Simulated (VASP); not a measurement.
All values below come from r2SCAN meta-GGA, VASP's PBE PAW potentials (set 64) (plane waves; VASP).

A VASP calculation is set up with these files.

### INCAR
```
ALGO=Normal
EDIFF=1E-7
ENCUT=520
ISIF=2
ISMEAR=-5
LASPH=T
LCHARG=F
LEFG=T
LMAXMIX=6
LMIXTAU=T
LORBIT=11
LREAL=F
LWAVE=F
METAGGA=R2SCAN
NEDOS=601
NELM=100
PREC=Accurate
SYSTEM=La2O3
```

KPOINTS_OPT:
```
k-points along high-symmetry lines
6
Line-mode
Reciprocal
  0.000000   0.000000   0.000000 ! GAMMA
  0.500000   0.000000   0.000000 ! M

  0.500000   0.000000   0.000000 ! M
  0.333333   0.333333   0.000000 ! K

  0.333333   0.333333   0.000000 ! K
  0.000000   0.000000   0.000000 ! GAMMA

  0.000000   0.000000   0.000000 ! GAMMA
  0.000000   0.000000   0.500000 ! A

  0.000000   0.000000   0.500000 ! A
  0.500000   0.000000   0.500000 ! L

  0.500000   0.000000   0.500000 ! L
  0.333333   0.333333   0.500000 ! H

  0.333333   0.333333   0.500000 ! H
  0.000000   0.000000   0.500000 ! A

  0.500000   0.000000   0.500000 ! L
  0.500000   0.000000   0.000000 ! M

  0.333333   0.333333   0.500000 ! H
  0.333333   0.333333   0.000000 ! K
```

**KPOINTS**
```
Automatic mesh
0
Gamma
7 7 4
0 0 0
```

### POSCAR
```
La2O3
1
    1.9664279441    -3.4059530181     0.0000000000
    1.9664279441     3.4059530181     0.0000000000
    0.0000000000     0.0000000000     6.1062239326
La O
2 3
Direct
  0.3333330000   0.6666670000   0.2458766489
  0.6666670000   0.3333330000   0.7541233511
  0.0000000000   0.0000000000   0.0000000000
  0.3333330000   0.6666670000   0.6462713918
  0.6666670000   0.3333330000   0.3537286082
```

POTCAR, in this order: La O (PBE.64 set). Program: vasp_std.

The resulting files:

**OSZICAR**
```
       N       E                     dE             d eps       ncg     rms          rms(c)
DAV:   1     0.428297973827E+03    0.42830E+03   -0.16223E+04  1360   0.260E+03
DAV:   2     0.268269099722E+02   -0.40147E+03   -0.39608E+03  2008   0.433E+02
DAV:   3    -0.963934815886E+02   -0.12322E+03   -0.12202E+03  2504   0.227E+02
DAV:   4    -0.113973176673E+03   -0.17580E+02   -0.17572E+02  2416   0.924E+01
DAV:   5    -0.114895802896E+03   -0.92263E+00   -0.92221E+00  2568   0.247E+01    0.140E+01
DAV:   6    -0.100787938289E+03    0.14108E+02   -0.31843E+01  2032   0.362E+01    0.592E+00
DAV:   7    -0.952444012325E+02    0.55435E+01   -0.33736E+00  2248   0.192E+01    0.303E+00
DAV:   8    -0.971794156740E+02   -0.19350E+01   -0.20007E+00  2064   0.131E+01    0.165E+00
DAV:   9    -0.957433750008E+02    0.14360E+01   -0.97759E-01  1752   0.955E+00    0.363E-01
DAV:  10    -0.960402509788E+02   -0.29688E+00   -0.31510E-01  2368   0.561E+00    0.291E-01
DAV:  11    -0.960541556714E+02   -0.13905E-01   -0.68444E-02  2560   0.272E+00    0.224E-01
DAV:  12    -0.960521008981E+02    0.20548E-02   -0.15044E-02  2400   0.144E+00    0.119E-01
DAV:  13    -0.960564885607E+02   -0.43877E-02   -0.42664E-03  2208   0.605E-01    0.766E-02
DAV:  14    -0.960571546236E+02   -0.66606E-03   -0.72664E-04  2248   0.308E-01    0.415E-02
DAV:  15    -0.960573482391E+02   -0.19362E-03   -0.35290E-04  2080   0.182E-01    0.222E-02
DAV:  16    -0.960574850856E+02   -0.13685E-03   -0.32768E-04  2008   0.172E-01    0.167E-02
DAV:  17    -0.960574520406E+02    0.33045E-04   -0.70751E-05  2304   0.865E-02    0.539E-03
DAV:  18    -0.960575121556E+02   -0.60115E-04   -0.24268E-05  2104   0.456E-02    0.334E-03
DAV:  19    -0.960575119695E+02    0.18612E-06   -0.90397E-06  2072   0.318E-02    0.138E-03
DAV:  20    -0.960575150552E+02   -0.30856E-05   -0.19952E-06  2120   0.149E-02    0.864E-04
DAV:  21    -0.960575152969E+02   -0.24175E-06   -0.31943E-07  1344   0.702E-03    0.493E-04
DAV:  22    -0.960575153172E+02   -0.20281E-07   -0.10599E-07  1296   0.686E-03
   1 F= -.96057515E+02 E0= -.96057515E+02  d E =0.000000E+00
       N       E                     dE             ncg
       N       E                     dE             ncg
```

OUTCAR:
```
------------------------ aborting loop because EDIFF is reached ----------------------------------------
  FORCE on cell =-STRESS in cart. coord.  units (eV):
  Direction    XX          YY          ZZ          XY          YZ          ZX
  --------------------------------------------------------------------------------------
  Total        0.0049198      0.0049198      0.1017597      0.0000000      0.0000000     -0.0000000
  in kB        0.0963686      0.0963686      1.9932746      0.0000000      0.0000000     -0.0000000
  external PRESSURE =       0.7286706 kB  Pullay stress =       0.0000000 kB
  volume of cell :       81.79
      direct lattice vectors                 reciprocal lattice vectors
     1.966427944 -3.405953018  0.000000000     0.254268152 -0.146801790  0.000000000
     1.966427944  3.405953018  0.000000000     0.254268152  0.146801790  0.000000000
     0.000000000  0.000000000  6.106223933     0.000000000  0.000000000  0.163767332
 POSITION                                       TOTAL-FORCE (eV/Angst)
 -----------------------------------------------------------------------------------
      1.96643      1.13532      1.50138         0.000000      0.000000      0.013512
      1.96643     -1.13532      4.60485         0.000000     -0.000000     -0.013512
      0.00000      0.00000      0.00000         0.000000     -0.000000      0.000000
      1.96643      1.13532      3.94628        -0.000000      0.000000      0.007640
      1.96643     -1.13532      2.15995        -0.000000     -0.000000     -0.007640
 -----------------------------------------------------------------------------------
    total drift:                                0.000000     -0.000000      0.000000
  FREE ENERGIE OF THE ION-ELECTRON SYSTEM (eV)
  ---------------------------------------------------
  free  energy   TOTEN  =       -96.0575153172 eV

  energy  without entropy=      -96.0575153172  energy(sigma->0) =      -96.05751532

 total charge

# of ion       s       p       d       f       tot
--------------------------------------------------
    1        1.994   5.724   0.612   0.224   8.555
    2        1.994   5.724   0.612   0.224   8.555
    3        1.559   3.412   0.000   0.000   4.970
    4        1.574   3.494   0.000   0.000   5.068
    5        1.574   3.494   0.000   0.000   5.068
--------------------------------------------------
tot          8.695  21.847   1.224   0.449  32.215

 Electric field gradients after diagonalization (V/A^2)
 (convention: |V_zz| > |V_xx| > |V_yy|)
----------------------------------------------------------------------
 ion       V_xx      V_yy      V_zz     asymmetry (V_yy - V_xx)/ V_zz
----------------------------------------------------------------------
   1     -58.548   -58.547   117.095       0.000
   2     -58.548   -58.547   117.095       0.000
   3       4.489     4.489    -8.979       0.000
   4      -4.107    -4.107     8.213       0.000
   5      -4.107    -4.107     8.213       0.000
```
(Selected blocks of OUTCAR.)

The compound is La2O3 in the a-type structure. It was relaxed first.
